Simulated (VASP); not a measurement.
# Si (P6_3/mmc) in VASP: further runs, part 3 of 3

VASP 6.6.1. Earlier steps stand in the parts before.

### Step 5. Relaxation of cell and atoms, PBEsol, target pressure 160 GPa, at which the enthalpy is minimised

This run uses another cell than the first one, of 9.46 Å³/atom, 0.943 times its volume.

Input file INCAR:

```
ALGO = Normal
EDIFF = 1E-6
EDIFFG = -0.005
ENCUT = 600
GGA = PS
IBRION = 2
ISIF = 3
ISMEAR = -1
LASPH = T
LCHARG = F
LREAL = F
LWAVE = F
NELM = 100
NSW = 60
PREC = Accurate
PSTRESS = 1600.0
SIGMA = 0.1
```

Input file KPOINTS:

```
k-points
0
Gamma
  12 12 4
```

Input file POSCAR:

```
Si
1.0
    2.5297495090      0.0000000000      0.0000000000
   -1.2648747545      2.1908273400      0.0000000000
    0.0000000000      0.0000000000      6.8303236744
Si
4
Direct
    0.0000000000      0.0000000000      0.2500000000
    0.0000000000      0.0000000000      0.7500000000
    0.3333333333      0.6666666667      0.2500000000
    0.6666666667      0.3333333333      0.7500000000
```

Potentials or basis: VASP PAW PBE potentials, release 64 (Si).

Launch:

```bash
$ cat potpaw_PBE.64/Si/POTCAR > POTCAR
$ mpirun -np 1 vasp_std > vasp.out
```

OUTCAR:

```text
EDIFF = 1E-6
   EDIFFG = -0.005
   ENCUT = 600
   GGA = PS
   IBRION = 2
   ISIF = 3
   ISMEAR = -1
   LASPH = T
   LREAL = F
   NELM = 100
   NSW = 60
   PREC = Accurate
   PSTRESS = 1600.0

 ion  position               nearest neighbor table
   1  0.000  0.000  0.250-   3 1.46   3 1.46   3 1.46   3 2.92   3 2.92   3 2.92
   2  0.000  0.000  0.750-   4 1.46   4 1.46   4 1.46   4 2.92   4 2.92   4 2.92
   3  0.333  0.667  0.250-   1 1.46   1 1.46   1 1.46   1 2.92   1 2.92   1 2.92
   4  0.667  0.333  0.750-   2 1.46   2 1.46   2 1.46   2 2.92   2 2.92   2 2.92

 -----------------------------------------------------------------------------
|                                                                             |
|           W    W    AA    RRRRR   N    N  II  N    N   GGGG   !!!           |
|           W    W   A  A   R    R  NN   N  II  NN   N  G    G  !!!           |
|           W    W  A    A  R    R  N N  N  II  N N  N  G       !!!           |
|           W WW W  AAAAAA  RRRRR   N  N N  II  N  N N  G  GGG   !            |
|           WW  WW  A    A  R   R   N   NN  II  N   NN  G    G                |
|           W    W  A    A  R    R  N    N  II  N    N   GGGG   !!!           |
|                                                                             |
|     The distance between some ions is very small. Please check the          |
|     nearest-neighbor list in the OUTCAR file.                               |
|     I HOPE YOU KNOW WHAT YOU ARE DOING!                                     |
|                                                                             |
 -----------------------------------------------------------------------------

  LATTYP: Found a hexagonal cell.
 ALAT       =     2.5297495090
 C/A-ratio  =     2.7000000000

  Lattice vectors:

 A1 = (   2.5297495090,   0.0000000000,   0.0000000000)
 A2 = (  -1.2648747545,   2.1908273400,   0.0000000000)
 A3 = (   0.0000000000,   0.0000000000,   6.8303236744)

Analysis of symmetry for initial positions (statically):
=====================================================================
 Subroutine PRICEL returns:
 Original cell was already a primitive cell.

 Routine SETGRP: Setting up the symmetry group for a
 hexagonal supercell.

 Subroutine GETGRP returns: Found 24 space group operations
 (whereof 12 operations were pure point group operations)
 out of a pool of 24 trial point group operations.

[... 145 lines left out ...]
   GGA     = PS    functional components
   LHFCALC =     F    Hartree Fock is set to
   AEXX    =    0.0000 exact exchange contribution
   IVDW    =     0    specifies the selected vdW correction
   LEPSILON=     F    determine dielectric tensor
   LRPA    =     F    only Hartree local field effects (RPA)
 conjugate gradient relaxation of ions
 non-spin polarized calculation
  energy-cutoff  :      600.00
  volume of cell :       37.86
 maximum number of plane-waves:      1281
   NGX = 11   NGY = 11   NGZ = 27

--------------------------------------- Ionic step        1  -------------------------------------------

 number of electron      15.9999998 magnetization

 Free energy of the ion-electron system (eV)
  ---------------------------------------------------
  ext. energy  EPLUGINS =         0.00000000
  ---------------------------------------------------
  free energy    TOTEN  =        56.95609876 eV

  energy without entropy =       56.99302741  energy(sigma->0) =       56.97456308

------------------------ aborting loop because EDIFF is reached ----------------------------------------

  FORCE on cell =-STRESS in cart. coord.  units (eV):
  Direction    XX          YY          ZZ          XY          YZ          ZX
  --------------------------------------------------------------------------------------
  -------------------------------------------------------------------------------------
  Total      228.9925440    228.9925440     -0.0113865      0.0000000     -0.0000000     -0.0000000
  in kB     9691.8116965   9691.8116965     -0.4819200      0.0000000     -0.0000000     -0.0000000
  external PRESSURE =    4861.0471576 kB  Pullay stress =    1600.0000000 kB
[... 1568 lines left out ...]
      1      -3.7044      2.00000
      2      -2.8188      2.00000
      3       1.8755      2.00000
      4       2.6154      2.00000
      5       4.0224      2.00000
      6       5.6967      2.00000
      7       6.2212      2.00000
      8       7.5313      1.99996
      9       9.5926      0.00011
     10      10.1693      0.00000
     11      10.7578      0.00000
     12      12.8547      0.00000

 [... further k-points ...]

[... ionic steps 4 to 16 ...]

--------------------------------------- Ionic step       17  -------------------------------------------

 number of electron      15.9999999 magnetization

------------------------ aborting loop because EDIFF is reached ----------------------------------------
[... 75 lines left out ...]
--------------------------------------- Ionic step       19  -------------------------------------------

 number of electron      15.9999999 magnetization

 Free energy of the ion-electron system (eV)
  ---------------------------------------------------
  ext. energy  EPLUGINS =         0.00000000
  ---------------------------------------------------
  free energy    TOTEN  =       -11.34050275 eV

  energy without entropy =      -11.29995269  energy(sigma->0) =      -11.32022772

 E-fermi :  15.0641     XC(G=0): -12.6054

 val. band max:       14.9503472210   @ k =   0.1667   0.0833   0.0000
 cond. band min:      15.0711096009   @ k =   0.4167   0.1667   0.5000
 fundamental gap:      0.1207623799
 Fermi energy:        15.0640879958
[... 395 lines left out ...]
  energy  without entropy=      -11.2999526901  energy(sigma->0) =      -11.32022772

  enthalpy is  TOTEN    =        28.7856966693 eV   P V=       40.1261994197

 reached required accuracy - stopping structural energy minimisation
```

CONTCAR:

```text
Si
   1.00000000000000
     3.4587883638579404    0.0000000000000000    0.0000000000000000
    -1.7293941819289702    2.9953985893799309   -0.0000000000000000
    -0.0000000000000000   -0.0000000000000000    3.8782876453752468
  Si
     4
Direct
     0.0000000000000000    0.0000000000000000    0.2500000000000000
     0.0000000000000000    0.0000000000000000    0.7500000000000000
     0.3333333332999970    0.6666666667000030    0.2500000000000000
     0.6666666667000030    0.3333333332999970    0.7500000000000000

  0.00000000E+00  0.00000000E+00  0.00000000E+00
  0.00000000E+00  0.00000000E+00  0.00000000E+00
  0.00000000E+00  0.00000000E+00  0.00000000E+00
  0.00000000E+00  0.00000000E+00  0.00000000E+00
```

Wall time 7 min (1 thread of Intel Xeon 8259CL, shared host); peak memory 0.17 GiB.

Results:

```yaml
Free_energy: -11.3405 eV
Relaxed_volume: 10.05 Å³/atom
Relaxed_cell: a = 3.459 Å, b = 3.459 Å, c = 3.878 Å, α = 90.00°, β = 90.00°, γ = 120.00°
Space_group_after_relaxing_to_0.05_Å: P6_3/mmc (No. 194)
Energy_change_on_relaxing_the_enthalpy_is_what_falls: -17074.2 meV/atom
Ionic_steps: 19
Pressure_after_relaxing: 160.0 GPa
Band_gap_on_the_k_mesh: zero (band 8 reaches 17.71 eV, above the bottom of band 9 at 12.13 eV)
```

Step by step:
```csv
step,energy change (eV),largest force (eV/Å),pressure (GPa),volume (Å³)
1,0.0000,0.0000,646.10,37.86
2,-63.0562,0.0000,1.76,225.03
3,-74.5677,0.0000,-13.93,117.78
4,-77.4975,0.0000,-6.26,85.42
5,-69.4098,0.0000,96.56,60.18
6,-13.0274,0.0000,739.37,25.17
7,-69.8956,0.0000,106.59,53.34
8,-69.8470,0.0000,119.88,48.48
9,-64.7140,0.0000,212.60,37.08
10,-66.5595,0.0000,186.49,38.92
11,-65.7454,0.0000,198.54,38.01
12,-69.2999,0.0000,113.89,44.41
13,-67.6608,0.0000,167.55,39.59
14,-67.4836,0.0000,170.71,39.41
15,-69.6445,0.0000,141.53,41.66
16,-68.3340,0.0000,159.43,40.22
17,-68.3178,0.0000,159.65,40.20
18,-68.2608,0.0000,160.59,40.15
19,-68.2966,0.0000,160.00,40.18
```

Final structure:
```
Si
1.0
     3.45879    0.00000    0.00000
    -1.72939    2.99540    0.00000
     0.00000    0.00000    3.87829
Si
4
Direct
  0.00000 0.00000 0.25000
  0.00000 0.00000 0.75000
  0.33333 0.66667 0.25000
  0.66667 0.33333 0.75000
```

Caveat: the cell is relaxed towards a set pressure, so the enthalpy falls and the energy may rise; the PAW data sets were made with another functional, which shifts forces and pressure a little.

### Step 6. Relaxation of cell and atoms, PBEsol, target pressure 160 GPa, at which the enthalpy is minimised

Input file INCAR:

```
ALGO = Normal
EDIFF = 1E-7
EDIFFG = -0.005
ENCUT = 600
GGA = PS
IBRION = 2
ISIF = 3
ISMEAR = -1
LASPH = True
LCHARG = False
LREAL = False
LWAVE = False
NELM = 80
NSW = 60
PREC = Accurate
PSTRESS = 1600.0
SIGMA = 0.1
```

Input file KPOINTS:

```
k-points
0
Gamma
  18 18 10
```

Input file POSCAR:

```
Si
1.0
    2.2729563478      0.0000000000      0.0000000000
   -1.1364781739      1.9684379389      0.0000000000
    0.0000000000      0.0000000000      3.6821892835
Si
2
Direct
    0.3333333333      0.6666666667      0.2500000000
    0.6666666667      0.3333333333      0.7500000000
```

Potentials or basis: VASP PAW PBE potentials, release 64 (Si).

Launch:

```bash
$ cat potpaw_PBE.64/Si/POTCAR > POTCAR
$ mpirun -np 1 vasp_std > vasp.out
```

Run time: 2.1 min. Hardware: 1 thread of Intel Xeon 8259CL, shared host; peak memory 0.15 GiB.

It converged, with:

```
Free energy                                            : -7.2457 eV
Relaxed volume                                         : 8.33 Å³/atom
Relaxed cell                                           : a = 2.247 Å, b = 2.247 Å, c = 3.813 Å, α = 90.00°, β = 90.00°, γ = 120.00°
Space group after relaxing (to 0.05 Å)                 : P6_3/mmc (No. 194)
Energy change on relaxing (the enthalpy is what falls) : -120.1 meV/atom
Ionic steps                                            : 7
Pressure after relaxing                                : 160.0 GPa
Band gap on the k mesh                                 : zero (band 4 reaches 31.89 eV, above the bottom of band 5 at 15.48 eV)
```

Stress tensor (GPa, compression positive):
```
159.94   0.00   0.00
  0.00 159.94   0.00
  0.00   0.00 160.06
```

Step by step:
```tsv
step	energy change (eV)	largest force (eV/Å)	pressure (GPa)	volume (Å³)
1	0.0000	0.0000	167.54	16.47
2	-0.9117	0.0000	133.47	17.40
3	-0.4623	0.0000	150.45	16.91
4	-0.3183	0.0000	157.06	16.76
5	-0.3904	0.0000	154.10	16.82
6	-0.0807	0.0000	166.19	16.51
7	-0.2402	0.0000	159.98	16.67
```

Final structure:
```
Si
1.0
     2.24668    0.00000    0.00000
    -1.12334    1.94568    0.00000
     0.00000    0.00000    3.81265
Si
2
Direct
  0.33333 0.66667 0.25000
  0.66667 0.33333 0.75000
```

Levels at points of the mesh, in eV from the Fermi level:
```tsv
k point	band 1	band 2	band 3	band 4	band 5	band 6	band 7	band 8
(0.00, 0.00, 0.00)	-20.25	-11.14	-10.09	13.00	13.34	13.34	14.04	14.04
(0.50, 0.00, 0.00)	-11.27	-10.94	-2.71	-2.02	-1.62	-0.63	6.41	9.81
(0.00, 0.00, 0.50)	-17.79	-17.79	0.74	0.74	14.36	14.36	14.36	14.36
(0.50, 0.00, 0.50)	-9.59	-9.59	-7.68	-7.68	6.86	6.86	8.35	8.35
```

Caveat: the cell is relaxed towards a set pressure, so the enthalpy falls and the energy may rise; the PAW data sets were made with another functional, which shifts forces and pressure a little.

### Step 7. Relaxation of cell and atoms, PBEsol, target pressure 160 GPa, at which the enthalpy is minimised

Input file INCAR:

```
PREC = Accurate
ENCUT = 600
EDIFF = 1E-7
ISMEAR = -1
SIGMA = 0.1
LREAL = F
LASPH = T
NELM = 80
ALGO = Normal
ISIF = 3
LWAVE = F
LCHARG = F
GGA = PS
IBRION = 2
NSW = 32
EDIFFG = -0.005
PSTRESS = 1600.0
```

Input file KPOINTS:

```
regular mesh
0
Gamma
  18 18 10
```

Input file POSCAR:

```
Si
1.0
    2.2458577617      0.0000000000      0.0000000000
   -1.1229288809      1.9449698749      0.0000000000
    0.0000000000      0.0000000000      3.8116317558
Si
2
Direct
    0.3333333333      0.6666666667      0.2500000000
    0.6666666667      0.3333333333      0.7500000000
```

Potentials or basis: VASP PAW PBE potentials, release 64 (Si).

Launch:

```bash
$ cat potpaw_PBE.64/Si/POTCAR > POTCAR
$ mpirun -np 1 vasp_std > vasp.out
```

OUTCAR:

```text
PREC = Accurate
   ENCUT = 600
   EDIFF = 1E-7
   ISMEAR = -1
   LREAL = F
   LASPH = T
   NELM = 80
   ISIF = 3
   GGA = PS
   IBRION = 2
   NSW = 32
   EDIFFG = -0.005
   PSTRESS = 1600.0

 ion  position               nearest neighbor table
   1  0.333  0.667  0.250-   2 2.31   2 2.31   2 2.31   2 2.31   2 2.31   2 2.31
   2  0.667  0.333  0.750-   1 2.31   1 2.31   1 2.31   1 2.31   1 2.31   1 2.31

  LATTYP: Found a hexagonal cell.
 ALAT       =     2.2458577617
 C/A-ratio  =     1.6971830633

  Lattice vectors:

 A1 = (   2.2458577617,   0.0000000000,   0.0000000000)
 A2 = (  -1.1229288809,   1.9449698749,   0.0000000000)
 A3 = (   0.0000000000,   0.0000000000,   3.8116317558)

Analysis of symmetry for initial positions (statically):
[... 257 lines left out ...]
  ---------------------------------------------------
  free energy    TOTEN  =        -7.24491026 eV

  energy without entropy =       -7.22951178  energy(sigma->0) =       -7.23721102

 E-fermi :  18.8887     XC(G=0): -13.6119

 val. band max:       18.8302510906   @ k =   0.3333   0.3333   0.0000
 cond. band min:      18.9042443734   @ k =   0.3889   0.1111   0.2000
 fundamental gap:      0.0739932828
 Fermi energy:        18.8887242050

 k-point     1 :       0.0000    0.0000    0.0000
  band No.  band energies     occupation
      1      -1.3664      2.00000
      2       7.7503      2.00000
      3       8.7987      2.00000
      4      31.8914      0.00000
      5      32.2336      0.00000
      6      32.2336      0.00000
      7      32.9354      0.00000
      8      32.9354      0.00000
[... 243 lines left out ...]
 k-point    24 :       0.3889    0.1111    0.0000
  band No.  band energies     occupation
      1       6.2608      2.00000
      2      10.0786      2.00000
      3      14.9678      2.00000
      4      16.1910      2.00000
      5      18.7668      1.54375
      6      18.9469      0.71687
      7      23.3033      0.00000
      8      28.7349      0.00000

 [... further k-points ...]
[... 5 lines left out ...]
  --------------------------------------------------------------------------------------
  -------------------------------------------------------------------------------------
  Total       16.6422272     16.6422272     16.6463520     -0.0000000      0.0000000      0.0000000
  in kB     1599.9357026   1599.9357025   1600.3322431     -0.0000000      0.0000000      0.0000000
  external PRESSURE =       0.0678828 kB  Pullay stress =    1600.0000000 kB
[... 21 lines left out ...]
  energy  without entropy=       -7.2295117792  energy(sigma->0) =       -7.23721102

  enthalpy is  TOTEN    =         9.3979857782 eV   P V=       16.6428960369

 reached required accuracy - stopping structural energy minimisation
```

OSZICAR:

```text
N       E                     dE             d eps       ncg     rms          rms(c)
DAV:   1     0.102149320434E+02    0.10215E+02   -0.44237E+03  3576   0.101E+03
DAV:   2    -0.723669028387E+01   -0.17452E+02   -0.16729E+02  5344   0.968E+01
DAV:   3    -0.738941913115E+01   -0.15273E+00   -0.15156E+00  4728   0.106E+01
DAV:   4    -0.738967903706E+01   -0.25991E-03   -0.25983E-03  5384   0.396E-01
[... 14 lines left out ...]
       N       E                     dE             d eps       ncg     rms          rms(c)
DAV:   1    -0.724493597620E+01    0.63899E-01   -0.20891E-03  4584   0.313E-01    0.899E-02
DAV:   2    -0.724491865467E+01    0.17322E-04   -0.87884E-06  4152   0.298E-02    0.507E-02
DAV:   3    -0.724491026027E+01    0.83944E-05   -0.54946E-06  4304   0.181E-02    0.829E-03
DAV:   4    -0.724491025869E+01    0.15775E-08   -0.14234E-08  3992   0.139E-03
   3 F= 0.93979858E+01 E0= 0.94056850E+01  d E =-.306802E-04
```

CONTCAR:

```text
Si
   1.00000000000000
     2.2465682216580123   -0.0000000000045924   -0.0000000000000000
    -1.1232841108829992    1.9455851512713325    0.0000000000000000
     0.0000000000000000   -0.0000000000000000    3.8128493450931593
  Si
     2
Direct
     0.3333333332999970    0.6666666667000030    0.2500000000000000
     0.6666666667000030    0.3333333332999970    0.7500000000000000

  0.00000000E+00  0.00000000E+00  0.00000000E+00
  0.00000000E+00  0.00000000E+00  0.00000000E+00
```

It took 55 s on 1 thread of Intel Xeon 8259CL, shared host; peak memory 0.14 GiB.

Results:

| Property | Result |
| --- | --- |
| Free energy | -7.2449 eV |
| Relaxed volume | 8.33 Å³/atom |
| Relaxed cell | a = 2.247 Å, b = 2.247 Å, c = 3.813 Å, α = 90.00°, β = 90.00°, γ = 120.00° |
| Space group after relaxing (to 0.05 Å) | P6_3/mmc (No. 194) |
| Energy change on relaxing (the enthalpy is what falls) | -7.9 meV/atom |
| Ionic steps | 3 |
| Pressure after relaxing | 160.0 GPa |
| Band gap on the k mesh | zero (band 4 reaches 31.89 eV, above the bottom of band 5 at 15.48 eV) |

Step by step:
```
step  energy change (eV)  largest force (eV/Å)  pressure (GPa)  volume (Å³)
   1              0.0000                0.0000          160.64        16.65
   2             -0.0798                0.0000          157.50        16.73
   3             -0.0159                0.0000          160.01        16.67
```

Final structure:
```
CELL_PARAMETERS angstrom
2.24657 0.00000 0.00000
-1.12328 1.94559 0.00000
0.00000 0.00000 3.81285
ATOMIC_POSITIONS crystal
Si 0.33333 0.66667 0.25000
Si 0.66667 0.33333 0.75000
```

Levels at points of the mesh, in eV from the Fermi level:
```csv
k point,band 2,band 3,band 4,band 5,band 6,band 7
"(0.00, 0.00, 0.00)",-11.14,-10.09,13.00,13.34,13.34,14.05
"(0.50, 0.00, 0.00)",-10.94,-2.71,-2.02,-1.63,-0.63,6.42
"(0.00, 0.00, 0.50)",-17.79,0.74,0.74,14.36,14.36,14.36
"(0.50, 0.00, 0.50)",-9.59,-7.68,-7.68,6.86,6.86,8.36
```

Caveat: the cell is relaxed towards a set pressure, so the enthalpy falls and the energy may rise; the PAW data sets were made with another functional, which shifts forces and pressure a little.

### Step 8. Summary

```tsv
task	cell	k mesh	cutoff (eV)	gap on the mesh (eV)	pressure (GPa)
single point	a = 3.458, b = 3.458, c = 3.876 Å, angles 90.0, 90.0, 120.0°, 4 atoms	12 × 12 × 4	520	none	160.6
single point	a = 2.246, b = 2.246, c = 3.812 Å, angles 90.0, 90.0, 120.0°, 2 atoms	18 × 18 × 10	520	none	160.6
single point	a = 2.245, b = 2.245, c = 3.811 Å, angles 90.0, 90.0, 120.0°, 2 atoms	18 × 18 × 10	520	none	160.9
relaxation of cell and atoms	relaxed to 160 GPa from a = 2.530, b = 2.530, c = 6.830 Å, angles 90.0, 90.0, 120.0°, 4 atoms	12 × 12 × 4	600	none	160.0
relaxation of cell and atoms	relaxed to 160 GPa from a = 2.273, b = 2.273, c = 3.682 Å, angles 90.0, 90.0, 120.0°, 2 atoms	18 × 18 × 10	600	none	160.0
relaxation of cell and atoms	relaxed to 160 GPa from a = 2.246, b = 2.246, c = 3.812 Å, angles 90.0, 90.0, 120.0°, 2 atoms	18 × 18 × 10	600	none	160.0
```

Alike in all rows: level PBEsol; potentials or basis VASP PAW PBE potentials, release 64 (Si); no spin polarisation; smearing fermi-dirac 0.1 eV.

Caveats: some runs use coarse meshes; the PAW data sets were made with another functional, which shifts forces and pressure a little; the cell is relaxed towards a set pressure, so the enthalpy falls and the energy may rise (some runs).

Total energies depend on the potentials used, so only differences within one code and one set of settings carry meaning.
